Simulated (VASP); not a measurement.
## SrIr2 with PBEsol: from relaxation to properties

Aim: relax SrIr2, then compute properties on the relaxed cell. The steps: full relaxation (PBEsol), second relaxation, density, ELF and potential (PBEsol), band structure (PBEsol), total and projected DOS (PBEsol), vibrations at Γ (PBEsol) and field gradients at the nuclei (PBEsol). The start is a cell from a database of measured crystal structures.

Main program and level: VASP 6.6.1; PBEsol; plane waves and PAW (Sr_sv, Ir).

The database entry behind the starting cell differs from later determinations by our own check (an axis about 1.2 % short against later determinations), so it need not match the best structure at ambient conditions.

**1. Starting point**

Before any relaxation, the start is as follows. Symmetry: Fd-3m, No. 227, cubic system. Conventional cell: a = 7.700 Å, b = 7.700 Å, c = 7.700 Å, α = 90.00°, β = 90.00°, γ = 90.00°. Sr has 12 Ir at 3.19 Å and 4 Sr at 3.33 Å nearest. Nearest to Ir lie 6 Ir at 2.72 Å and 6 Sr at 3.19 Å. Farther neighbours are not listed.

As a file:

```cif
data_structure
_symmetry_space_group_name_H-M 'P 1'
_symmetry_Int_Tables_number 1
_cell_length_a 5.4447
_cell_length_b 5.4447
_cell_length_c 5.4447
_cell_angle_alpha 60.000
_cell_angle_beta 60.000
_cell_angle_gamma 60.000
_cell_volume 114.13
loop_
_atom_site_label
_atom_site_type_symbol
_atom_site_fract_x
_atom_site_fract_y
_atom_site_fract_z
_atom_site_occupancy
Sr1 Sr 0.00000 0.00000 0.00000 1
Sr2 Sr 0.25000 0.25000 0.25000 1
Ir3 Ir 0.62500 0.62500 0.62500 1
Ir4 Ir 0.12500 0.62500 0.62500 1
Ir5 Ir 0.62500 0.62500 0.12500 1
Ir6 Ir 0.62500 0.12500 0.62500 1
```

**2. Full relaxation (PBEsol)**

Properties are meant for the cell that this level of theory prefers, so cell and atoms are relaxed first (ISIF = 3) until forces and stress are small; EDIFFG sets the threshold. PBEsol restores the gradient expansion of exchange and is tuned for the cells of solids.

The input, INCAR:

```
SYSTEM = SrIr2
PREC = Accurate
ENCUT = 400
EDIFF = 1E-06
NELM = 100
ISMEAR = 1
SIGMA = 0.2
LREAL = .FALSE.
ALGO = Normal
GGA = PS
NBANDS = 34
LASPH = .TRUE.
LORBIT = 11
LWAVE = .FALSE.
LCHARG = .FALSE.
KPAR = 4
IBRION = 2
NSW = 60
ISIF = 3
EDIFFG = -0.01
```

The input, POSCAR:

```
SrIr2
1.0
    0.0000000000      3.8500000000      3.8500000000
    3.8500000000      0.0000000000      3.8500000000
    3.8500000000      3.8500000000      0.0000000000
Sr Ir
2 4
Direct
    0.0000000000      0.0000000000      0.0000000000
    0.2500000000      0.2500000000      0.2500000000
    0.6250000000      0.6250000000      0.6250000000
    0.1250000000      0.6250000000      0.6250000000
    0.6250000000      0.6250000000      0.1250000000
    0.6250000000      0.1250000000      0.6250000000
```

The input, KPOINTS:

```
Automatic mesh
0
Gamma
5 5 5
0 0 0
```

PAW data sets: Sr_sv and Ir (PBE family, release 64).

Launch:

```sh
> mpirun -np 4 vasp_std
```

The program printed:

```text
[banner, memory and clock lines left out]
running    4 mpi-ranks, on    1 nodes
 distrk:  each k-point on    1 cores,    4 groups
 distr:  one band on    1 cores,    1 groups

 POSCAR found type information on POSCAR SrIr
 POSCAR found :  2 types and       6 ions
|                                                                             |
|               ----> ADVICE to this user running VASP <----                  |
|                                                                             |
|     You enforced a specific xc type in the INCAR file but a different       |
|     [... a line on the potential file left out ...]
|     I HOPE YOU KNOW WHAT YOU ARE DOING!                                     |
|                                                                             |

 LDA part: xc-table for (Slater+PW92), standard interpolation
 POSCAR, INCAR and KPOINTS ok, starting setup
 FFT: planning ... GRIDC
 FFT: planning ... GRID_SOFT
 FFT: planning ... GRID
 WAVECAR not read
 entering main loop
       N       E                     dE             d eps       ncg     rms          rms(c)
DAV:   1     0.478735236713E+03    0.47874E+03   -0.22177E+04   680   0.131E+03
DAV:   2    -0.204879194718E+01   -0.48078E+03   -0.46795E+03   690   0.436E+02
DAV:   3    -0.457718822134E+02   -0.43723E+02   -0.42185E+02  1054   0.107E+02
DAV:   4    -0.483965341312E+02   -0.26247E+01   -0.26097E+01  1040   0.262E+01
DAV:   5    -0.484584805050E+02   -0.61946E-01   -0.61884E-01  1016   0.287E+00    0.598E+01
DAV:   6    -0.447444941956E+02    0.37140E+01   -0.32311E+01  1032   0.319E+01    0.124E+01
DAV:   7    -0.443876689624E+02    0.35683E+00   -0.29158E+00   970   0.101E+01    0.113E+01
DAV:   8    -0.443056694126E+02    0.82000E-01   -0.32331E-01   902   0.274E+00    0.329E+00
DAV:   9    -0.442962210268E+02    0.94484E-02   -0.63721E-02  1042   0.166E+00    0.111E+00
DAV:  10    -0.442955594394E+02    0.66159E-03   -0.61952E-03   944   0.400E-01    0.148E-01
DAV:  11    -0.442956055189E+02   -0.46079E-04   -0.37758E-04  1028   0.112E-01    0.869E-02
DAV:  12    -0.442955999059E+02    0.56130E-05   -0.96671E-05   956   0.486E-02    0.177E-02
DAV:  13    -0.442956004262E+02   -0.52033E-06   -0.37960E-06   714   0.140E-02
   1 F= -.44295600E+02 E0= -.44292698E+02  d E =-.442956E+02
 curvature:   0.00 expect dE= 0.000E+00 dE for cont linesearch  0.000E+00
 trial: gam= 0.00000 g(F)=  0.461E-49 g(S)=  0.123E+00 ort = 0.000E+00 (trialstep = 0.100E+01)
 search vector abs. value=  0.123E+00
 bond charge predicted
       N       E                     dE             d eps       ncg     rms          rms(c)
DAV:   1    -0.455231614304E+02   -0.12276E+01   -0.34591E+01   758   0.502E+01    0.130E+01
DAV:   2    -0.443671324281E+02    0.11560E+01   -0.55666E+00   844   0.165E+01    0.232E+00
DAV:   3    -0.442627924028E+02    0.10434E+00   -0.29546E-01   890   0.312E+00    0.113E+00
DAV:   4    -0.442351225543E+02    0.27670E-01   -0.21568E-01  1052   0.196E+00    0.239E+00
DAV:   5    -0.442372288397E+02   -0.21063E-02   -0.20651E-02   920   0.516E-01    0.210E+00
DAV:   6    -0.442405252181E+02   -0.32964E-02   -0.89375E-03  1012   0.494E-01    0.153E+00
DAV:   7    -0.442457198399E+02   -0.51946E-02   -0.58030E-03  1144   0.409E-01    0.113E+00
DAV:   8    -0.442442597473E+02    0.14601E-02   -0.21641E-03  1248   0.185E-01    0.840E-01
DAV:   9    -0.442441408624E+02    0.11888E-03   -0.30828E-04   954   0.102E-01    0.700E-01
DAV:  10    -0.442440567357E+02    0.84127E-04   -0.11995E-04  1242   0.630E-02    0.525E-01
DAV:  11    -0.442439929553E+02    0.63780E-04   -0.22118E-05  1282   0.255E-02    0.425E-01
DAV:  12    -0.442438983180E+02    0.94637E-04   -0.12339E-04  1210   0.641E-02    0.169E-01
DAV:  13    -0.442438845899E+02    0.13728E-04   -0.27197E-05  1210   0.269E-02    0.813E-02
DAV:  14    -0.442438801703E+02    0.44196E-05   -0.52582E-06   834   0.136E-02    0.325E-02
DAV:  15    -0.442438788287E+02    0.13416E-05   -0.14546E-06   474   0.739E-03    0.124E-02
DAV:  16    -0.442438786154E+02    0.21335E-06   -0.56182E-07   384   0.498E-03
   2 F= -.44243879E+02 E0= -.44240425E+02  d E =0.517218E-01
 trial-energy change:    0.051722  1 .order    0.056274   -0.123363    0.235911
 step:   0.3609(harm=  0.3434)  dis= 0.00000  next Energy=   -44.318075 (dE=-0.225E-01)
 bond charge predicted
       N       E                     dE             d eps       ncg     rms          rms(c)
DAV:   1    -0.448463469084E+02   -0.60247E+00   -0.13895E+01   734   0.319E+01    0.689E+00
DAV:   2    -0.443753797847E+02    0.47097E+00   -0.25062E+00   972   0.110E+01    0.208E+00
DAV:   3    -0.443274558878E+02    0.47924E-01   -0.14252E-01  1000   0.213E+00    0.132E+00
DAV:   4    -0.443145542896E+02    0.12902E-01   -0.64179E-02  1058   0.101E+00    0.171E+00
DAV:   5    -0.443183762660E+02   -0.38220E-02   -0.11264E-02   908   0.538E-01    0.566E-01
DAV:   6    -0.443182206110E+02    0.15566E-03   -0.96352E-03  1252   0.374E-01    0.143E-01
DAV:   7    -0.443184022328E+02   -0.18162E-03   -0.14360E-03  1176   0.153E-01    0.115E-01
DAV:   8    -0.443184270496E+02   -0.24817E-04   -0.17176E-04   924   0.544E-02    0.249E-02
DAV:   9    -0.443184241810E+02    0.28686E-05   -0.52042E-06   780   0.130E-02    0.785E-03
DAV:  10    -0.443184245367E+02   -0.35565E-06   -0.87796E-07   450   0.473E-03
   3 F= -.44318425E+02 E0= -.44315328E+02  d E =-.228241E-01
 curvature:  -0.17 expect dE=-0.173E-05 dE for cont linesearch -0.173E-05
 trial: gam=-0.00895 g(F)=  0.813E-49 g(S)=  0.101E-04 ort = 0.111E-02 (trialstep = 0.872E+00)
 search vector abs. value=  0.922E-09
 reached required accuracy - stopping structural energy minimisation
```

Elapsed: 28 s, on 4 MPI ranks of Intel Xeon Platinum 8375C at 2.90GHz (Ice Lake), shared host; peak memory 0.86 GiB; 1.8 min of CPU time.

The logs omit lines about the potential files and the build; timing stands in the text.

OUTCAR, selected parts (step 2):

```text
ion  position               nearest neighbor table
   1  0.000  0.000  0.000-   3 3.19   5 3.19   6 3.19   3 3.19   4 3.19   5 3.19   3 3.19   4 3.19
                             6 3.19   4 3.19   5 3.19   6 3.19   2 3.33   2 3.33   2 3.33   2 3.33
   2  0.250  0.250  0.250-   4 3.19   5 3.19   6 3.19   3 3.19   4 3.19   6 3.19   3 3.19   4 3.19
                             5 3.19   3 3.19   5 3.19   6 3.19   1 3.33   1 3.33   1 3.33   1 3.33
   3  0.625  0.625  0.625-   4 2.72   5 2.72   6 2.72   5 2.72   6 2.72   4 2.72   1 3.19   2 3.19
                             1 3.19   2 3.19   1 3.19   2 3.19
   4  0.125  0.625  0.625-   3 2.72   5 2.72   6 2.72   3 2.72   5 2.72   6 2.72   2 3.19   1 3.19
                             1 3.19   2 3.19   2 3.19   1 3.19
   5  0.625  0.625  0.125-   3 2.72   3 2.72   4 2.72   6 2.72   6 2.72   4 2.72   1 3.19   2 3.19
                             1 3.19   2 3.19   1 3.19   2 3.19
   6  0.625  0.125  0.625-   3 2.72   5 2.72   3 2.72   4 2.72   5 2.72   4 2.72   2 3.19   1 3.19
                             2 3.19   2 3.19   1 3.19   1 3.19

  LATTYP: Found a face centered cubic cell.
 ALAT       =     7.7000000000

 Subroutine GETGRP returns: Found 48 space group operations
 (whereof 24 operations were pure point group operations)

The static configuration has the point symmetry T_d .
 The point group associated with its full space group is O_h .

 Found     10 irreducible k-points:

   k-points           NKPTS =     10   k-points in BZ     NKDIM =     10   number of bands    NBANDS=     34

   dimension x,y,z NGX =    36 NGY =   36 NGZ =   36
   dimension x,y,z NGXF=    72 NGYF=   72 NGZF=   72

   ENCUT  =  400.0 eV  29.40 Ry    5.42 a.u.   8.88  8.88  8.88*2*pi/ulx,y,z

   NELECT =      56.0000    total number of electrons

 k-points in reciprocal lattice and weights: Automatic mesh
   0.00000000  0.00000000  0.00000000       0.008
   0.20000000  0.00000000  0.00000000       0.064
   0.40000000  0.00000000  0.00000000       0.064
   0.20000000  0.20000000  0.00000000       0.048
   0.40000000  0.20000000  0.00000000       0.192
  -0.40000000  0.20000000  0.00000000       0.192
  -0.20000000  0.20000000  0.00000000       0.096
   0.40000000  0.40000000  0.00000000       0.048
  -0.40000000  0.40000000  0.00000000       0.096
  -0.40000000  0.40000000  0.20000000       0.192

 average (electrostatic) potential at core
       1 -33.3443       2 -33.3443       3 -51.5179       4 -51.5179       5 -51.5179
       6 -51.5179

 E-fermi :   6.0617

 k-point     1 :       0.0000    0.0000    0.0000
  band No.  band energies     occupation
    ...
     22       5.8026      2.06952
     23       5.8026      2.06952
     24       5.8026      2.06952
     25       5.8826      2.02119
     26       5.8826      2.02119
     27       6.8938     -0.00000
     28       6.8938     -0.00000
     29       7.3252     -0.00000
     30       7.4546     -0.00000
     31       7.4546     -0.00000
    ...

 k-point     2 :       0.2000    0.0000    0.0000
  band No.  band energies     occupation
    ...
     23       5.3016      2.00000
     24       5.7645      2.05655
     25       5.8225      2.07065
     26       5.8225      2.07065
     27       5.8546      2.05684
     28       6.5071     -0.00718
     29       6.5071     -0.00718
     30       7.4573     -0.00000
     31       7.8292     -0.00000
     32       7.8292     -0.00000
    ...

 k-point     3 :       0.4000    0.0000    0.0000
  band No.  band energies     occupation
    ...
     25       5.6862      2.02327
     26       5.6862      2.02327
     27       5.7043      2.02989
     28       6.1023      0.66419
     29       6.1023      0.66419
     30       7.8619     -0.00000
     31       8.3896     -0.00000
     32       8.5955     -0.00000
     33       8.5955     -0.00000
     34       9.6239     -0.00000

  Total       -0.0204317     -0.0204317     -0.0204317     -0.0000000      0.0000000      0.0000000
  in kB       -0.2925379     -0.2925379     -0.2925379     -0.0000000      0.0000000      0.0000000
  external PRESSURE =      -0.2925379 kB  Pullay stress =       0.0000000 kB

  energy-cutoff  :      400.00
  volume of cell :      111.90
      direct lattice vectors                 reciprocal lattice vectors
    -0.000000000  3.824734805  3.824734805    -0.130728018  0.130728018  0.130728018
     3.824734805  0.000000000  3.824734805     0.130728018 -0.130728018  0.130728018
     3.824734805  3.824734805 -0.000000000     0.130728018  0.130728018 -0.130728018

 POSITION                                       TOTAL-FORCE (eV/Angst)
 -----------------------------------------------------------------------------------
      0.00000      0.00000      0.00000        -0.000000     -0.000000     -0.000000
      1.91237      1.91237      1.91237         0.000000      0.000000      0.000000
      4.78092      4.78092      4.78092        -0.000000     -0.000000     -0.000000
      4.78092      2.86855      2.86855        -0.000000     -0.000000     -0.000000
      2.86855      2.86855      4.78092        -0.000000     -0.000000     -0.000000
      2.86855      4.78092      2.86855        -0.000000     -0.000000     -0.000000
 -----------------------------------------------------------------------------------
    total drift:                                0.000000      0.000000      0.000000

  FREE ENERGIE OF THE ION-ELECTRON SYSTEM (eV)
  ---------------------------------------------------
  free  energy   TOTEN  =       -44.3184245367 eV

  energy  without entropy=      -44.3091358682  energy(sigma->0) =      -44.31532831

 reached required accuracy - stopping structural energy minimisation

 total charge
# of ion       s       p       d       tot
------------------------------------------
    1        2.038   5.757   0.348   8.144
    2        2.038   5.757   0.348   8.144
    3        0.736   0.504   7.018   8.258
    4        0.736   0.504   7.018   8.258
    5        0.736   0.504   7.018   8.258
    6        0.736   0.504   7.018   8.258
--------------------------------------------------
tot          7.022  13.533  28.767  49.322

[... 3 further parts left out ...]
```

CONTCAR:

```
SrIr2
   1.00000000000000
    -0.0000000000000000    3.8247348053455270    3.8247348053455270
     3.8247348053455270    0.0000000000000000    3.8247348053455270
     3.8247348053455270    3.8247348053455270   -0.0000000000000000
  Sr              Ir
     2     4
Direct
     0.0000000000000000    0.0000000000000000    0.0000000000000000
     0.2500000000000000    0.2500000000000000    0.2500000000000000
     0.6250000000000000    0.6250000000000000    0.6250000000000000
     0.1250000000000000    0.6250000000000000    0.6250000000000000
     0.6250000000000000    0.6250000000000000    0.1250000000000000
     0.6250000000000000    0.1250000000000000    0.6250000000000000
```

The k-mesh is coarse for a metal. The PAW data sets were made with PBE, which is usual practice but a small mismatch for other functionals. The run keeps the 48 symmetry operations of its start, so it cannot find a distortion of lower symmetry.

The steps of the relaxation:

| step | energy less that of the first step (eV) | largest force (eV/Å) | pressure (GPa) | volume (Å³) |
| --- | --- | --- | --- | --- |
| 1 | 0.0000 | 0.0000 | -3.17 | 114.13 |
| 2 | 0.0517 | 0.0000 | 6.41 | 108.02 |
| 3 | -0.0228 | 0.0000 | -0.03 | 111.90 |

| conventional cell, symmetrised | before | after | change |
| --- | --- | --- | --- |
| a (Å) | 7.700 | 7.649 | -0.7 % |
| b (Å) | 7.700 | 7.649 | -0.7 % |
| c (Å) | 7.700 | 7.649 | -0.7 % |
| volume (Å³/atom) | 19.02 | 18.65 | -2.0 % |

Final coordinates:

```xyz
6
Lattice="0.0000 3.8247 3.8247 3.8247 0.0000 3.8247 3.8247 3.8247 0.0000" Properties=species:S:1:pos:R:3 pbc="T T T"
Sr    0.0000    0.0000    0.0000
Sr    1.9124    1.9124    1.9124
Ir    4.7809    4.7809    4.7809
Ir    4.7809    2.8686    2.8686
Ir    2.8686    2.8686    4.7809
Ir    2.8686    4.7809    2.8686
```

This step gave:

```yaml
electrons: 56
bands: 34
irreducible_k_points: 10
symmetry_operations: 48
free_energy_toten: -44.32 eV
energy_at_zero_smearing: -44.32 eV
fermi_energy: 6.062 eV
pressure: -0.02925 GPa
metallic: yes
scf_cycles_over_all_ionic_steps: 39
```

It ends with forces that vanish by symmetry and a pressure of -0.03 GPa. The volume lies -2.0 % from that of the database's start, which holds the thermal and zero-point expansion of its experiment.

(Continued in part 2 of 5.)

[Lines on the potential files, build, host, timing and source positions are cut from VASP's logs without a mark.]

[Logs are printed without paths, hosts, clocks, repeated set-up lines and the standing remarks that a program may print on its own settings, such as how far it seeks lower states.]

[Hosts, paths, dates, database ids (printed as entryN), source tags and the programs' standing remarks are cut or masked in the printed files.]

[A measured line is paired with the nearest computed mode of its activity, which favours agreement.]

[In band tables of VASP the shares of atoms and orbitals are scaled to a sum of 1 inside the atoms' spheres.]
